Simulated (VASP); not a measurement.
# Hf2NbI (P4/mmm) in VASP: a series of runs, part 2 of 2

VASP 6.6.1. The steps go on from the part before.

**3. Relaxation of cell and atoms, PBE (species swapped into the MnAl2Cu type (P4/mmm, No. 123))**

The input, INCAR:

```
ALGO = Fast
EDIFF = 1E-6
EDIFFG = -0.04
ENCUT = 600
GGA = PE
IBRION = 2
ISIF = 3
ISMEAR = 0
LASPH = T
LCHARG = F
LREAL = F
LWAVE = F
NELM = 100
NSW = 90
PREC = Accurate
SIGMA = 0.1
```

The input, KPOINTS:

```
k-points
0
Gamma
  6 6 2
```

The input, POSCAR:

```
Hf2NbI
1.0
    3.3969330300      0.0000000000      0.0000000000
    0.0000000000      3.3969330300      0.0000000000
    0.0000000000      0.0000000000      8.0886872800
Hf Nb I
2 1 1
Direct
    0.0000000000      0.0000000000      0.7483879900
    0.0000000000      0.0000000000      0.2516120100
    0.5000000000      0.5000000000      0.5000000000
    0.5000000000      0.5000000000      0.0000000000
```

Potentials or basis: VASP PAW PBE potentials, release 64 (Hf_pv, Nb_sv, I).

Run with:

```
> cat potpaw_PBE.64/Hf_pv/POTCAR potpaw_PBE.64/Nb_sv/POTCAR potpaw_PBE.64/I/POTCAR > POTCAR
> mpirun -np 1 vasp_std > vasp.out
```

OUTCAR:

```text
EDIFF = 1E-6
   EDIFFG = -0.04
   ENCUT = 600
   GGA = PE
   IBRION = 2
   ISIF = 3
   ISMEAR = 0
   LASPH = T
   LREAL = F
   NELM = 100
   NSW = 90
   PREC = Accurate

 ion  position               nearest neighbor table
   1  0.000  0.000  0.748-   3 3.13   3 3.13   3 3.13   3 3.13   4 3.15   4 3.15   4 3.15   4 3.15

   2  0.000  0.000  0.252-   3 3.13   3 3.13   3 3.13   3 3.13   4 3.15   4 3.15   4 3.15   4 3.15

   3  0.500  0.500  0.500-   1 3.13   2 3.13   1 3.13   2 3.13   1 3.13   2 3.13   1 3.13   2 3.13

   4  0.500  0.500  0.000-   1 3.15   2 3.15   1 3.15   2 3.15   1 3.15   2 3.15   1 3.15   2 3.15

  LATTYP: Found a simple tetragonal cell.
 ALAT       =     3.3969330300
 C/A-ratio  =     2.3811736082

  Lattice vectors:

 A1 = (   3.3969330300,   0.0000000000,   0.0000000000)
 A2 = (   0.0000000000,   3.3969330300,   0.0000000000)
 A3 = (   0.0000000000,   0.0000000000,   8.0886872800)

Analysis of symmetry for initial positions (statically):
=====================================================================
 Subroutine PRICEL returns:
 Original cell was already a primitive cell.

 Routine SETGRP: Setting up the symmetry group for a
 simple tetragonal supercell.

 Subroutine GETGRP returns: Found 16 space group operations
 (whereof 16 operations were pure point group operations)
 out of a pool of 16 trial point group operations.

The static configuration has the point symmetry D_4h.

Analysis of symmetry for dynamics (positions and initial velocities):
=====================================================================
 Subroutine PRICEL returns:
 Original cell was already a primitive cell.

 Routine SETGRP: Setting up the symmetry group for a
 simple tetragonal supercell.

 Subroutine GETGRP returns: Found 16 space group operations
 (whereof 16 operations were pure point group operations)
 out of a pool of 16 trial point group operations.

The dynamic configuration has the point symmetry D_4h.

 Subroutine INISYM returns: Found 16 space group operations
[... 121 lines left out ...]
   GGA     = PE    functional components
   LHFCALC =     F    Hartree Fock is set to
   AEXX    =    0.0000 exact exchange contribution
   IVDW    =     0    specifies the selected vdW correction
   LEPSILON=     F    determine dielectric tensor
   LRPA    =     F    only Hartree local field effects (RPA)
 conjugate gradient relaxation of ions
 non-spin polarized calculation
 RMM-DIIS sequential band-by-band and
 Gauss-broadening in eV      SIGMA  =   0.10
  energy-cutoff  :      600.00
  volume of cell :       93.34
 maximum number of plane-waves:      3136
 NGX is ok and might be reduce to    28
   NGX = 13   NGY = 13   NGZ = 33

--------------------------------------- Ionic step        1  -------------------------------------------

 number of electron      40.0000003 magnetization

 Free energy of the ion-electron system (eV)
  ---------------------------------------------------
  ext. energy  EPLUGINS =         0.00000000
  ---------------------------------------------------
  free energy    TOTEN  =       -30.21275665 eV

  energy without entropy =      -30.17505674  energy(sigma->0) =      -30.19390670

------------------------ aborting loop because EDIFF is reached ----------------------------------------

  FORCE on cell =-STRESS in cart. coord.  units (eV):
  Direction    XX          YY          ZZ          XY          YZ          ZX
  --------------------------------------------------------------------------------------
  -------------------------------------------------------------------------------------
  Total       -3.0063319     -3.0063319     -2.9067151      0.0000000     -0.0000000      0.0000000
  in kB      -51.6054412    -51.6054412    -49.8954601      0.0000000     -0.0000000      0.0000000
  external PRESSURE =     -51.0354475 kB  Pullay stress =       0.0000000 kB
[... 95 lines left out ...]
  FREE ENERGIE OF THE ION-ELECTRON SYSTEM (eV)
  ---------------------------------------------------
  free  energy   TOTEN  =       -30.4309066932 eV

  energy  without entropy=      -30.3985673608  energy(sigma->0) =      -30.41473703

[... ionic steps 4 to 9 ...]

--------------------------------------- Ionic step       10  -------------------------------------------

 number of electron      39.9999998 magnetization

------------------------ aborting loop because EDIFF is reached ----------------------------------------
[... 71 lines left out ...]
--------------------------------------- Ionic step       12  -------------------------------------------

 number of electron      39.9999997 magnetization

 Free energy of the ion-electron system (eV)
  ---------------------------------------------------
  ext. energy  EPLUGINS =         0.00000000
  ---------------------------------------------------
  free energy    TOTEN  =       -31.12738347 eV

  energy without entropy =      -31.11264815  energy(sigma->0) =      -31.12001581

 E-fermi :   7.3052     XC(G=0): -10.8923

 val. band max:        7.2704141630   @ k =   0.1667   0.0000   0.0000
 cond. band min:       7.3214412359   @ k =   0.5000   0.3333   0.5000
 fundamental gap:      0.0510270729
 Fermi energy:         7.3052415350

 k-point     1 :       0.0000    0.0000    0.0000
  band No.  band energies     occupation
      1     -46.8072      2.00000
      2     -23.7233      2.00000
      3     -23.5660      2.00000
      4     -23.5660      2.00000
      5     -23.5203      2.00000
      6     -23.3877      2.00000
[... 560 lines left out ...]
  FREE ENERGIE OF THE ION-ELECTRON SYSTEM (eV)
  ---------------------------------------------------
  free  energy   TOTEN  =       -31.1273834651 eV

  energy  without entropy=      -31.1126481523  energy(sigma->0) =      -31.12001581

 reached required accuracy - stopping structural energy minimisation
```

OSZICAR:

```text
N       E                     dE             d eps       ncg     rms          rms(c)
DAV:   1     0.297477533648E+03    0.29748E+03   -0.23523E+04   960   0.177E+03
DAV:   2    -0.697102759960E+01   -0.30445E+03   -0.30093E+03  1152   0.497E+02
DAV:   3    -0.314763213500E+02   -0.24505E+02   -0.24189E+02  1744   0.925E+01
[... 269 lines left out ...]
RMM:   4    -0.311273755714E+02   -0.13206E-04   -0.17063E-04  1373   0.784E-02    0.326E-02
RMM:   5    -0.311273803984E+02   -0.48270E-05   -0.53026E-05  1189   0.372E-02    0.256E-02
RMM:   6    -0.311273822801E+02   -0.18817E-05   -0.27687E-05  1088   0.253E-02    0.198E-02
RMM:   7    -0.311273827909E+02   -0.51078E-06   -0.13786E-05   912   0.187E-02    0.325E-03
RMM:   8    -0.311273834651E+02   -0.67426E-06   -0.70111E-06   778   0.129E-02
  12 F= -.31127383E+02 E0= -.31120016E+02  d E =-.425652E-02
```

It took 19 min on 1 thread of Intel Xeon Platinum 8259CL at 2.50GHz (Skylake/Cascade Lake), shared host; peak memory 0.27 GiB.

Results:

```
Free energy                            : -31.1274 eV
Relaxed volume                         : 23.76 Å³/atom
Relaxed cell                           : a = 3.505 Å, b = 3.505 Å, c = 7.736 Å, α = 90.00°, β = 90.00°, γ = 90.00°
Space group after relaxing (to 0.05 Å) : P4/mmm (No. 123)
Energy gained by relaxing              : 228.7 meV/atom
Ionic steps                            : 12
Pressure after relaxing                : -0.1 GPa
Largest force after relaxing           : 0.009 eV/Å
Band gap on the k mesh                 : none (metal or under the smearing width)
```

Forces on the atoms (eV/Å):
```
Hf   0.000  0.000 -0.009
Hf   0.000  0.000  0.009
Nb   0.000  0.000  0.000
I    0.000  0.000  0.000
```

Step by step:
| step | energy change (eV) | largest force (eV/Å) | pressure (GPa) | volume (Å³) |
| --- | --- | --- | --- | --- |
| 1 | 0.0000 | 1.6436 | -5.10 | 93.34 |
| 2 | -0.1837 | 1.1136 | 7.44 | 83.65 |
| 3 | -0.2182 | 1.2825 | 3.37 | 86.23 |
| 4 | -0.4881 | 1.1323 | 2.94 | 87.20 |
| 5 | -0.7858 | 0.9828 | 6.62 | 90.07 |
| 6 | -0.8124 | 0.0105 | 4.63 | 89.10 |
| 7 | -0.8214 | 0.1611 | 5.15 | 89.37 |
| 8 | -0.7340 | 0.5716 | -6.37 | 103.41 |
| 9 | -0.9103 | 0.2044 | -0.44 | 94.96 |
| 10 | -0.9104 | 0.1973 | -0.32 | 94.81 |
| 11 | -0.9145 | 0.0406 | -0.17 | 94.99 |
| 12 | -0.9146 | 0.0089 | -0.13 | 95.03 |

Final structure:
```
Hf Nb I
1.0
     3.50479    0.00000    0.00000
     0.00000    3.50479    0.00000
     0.00000    0.00000    7.73623
Hf Nb I
2 1 1
Direct
  0.00000 0.00000 0.69673
  0.00000 0.00000 0.30327
  0.50000 0.50000 0.50000
  0.50000 0.50000 0.00000
```

Caveat: the k mesh is coarse (spacing up to 0.39 Å⁻¹), so the values aren't converged.
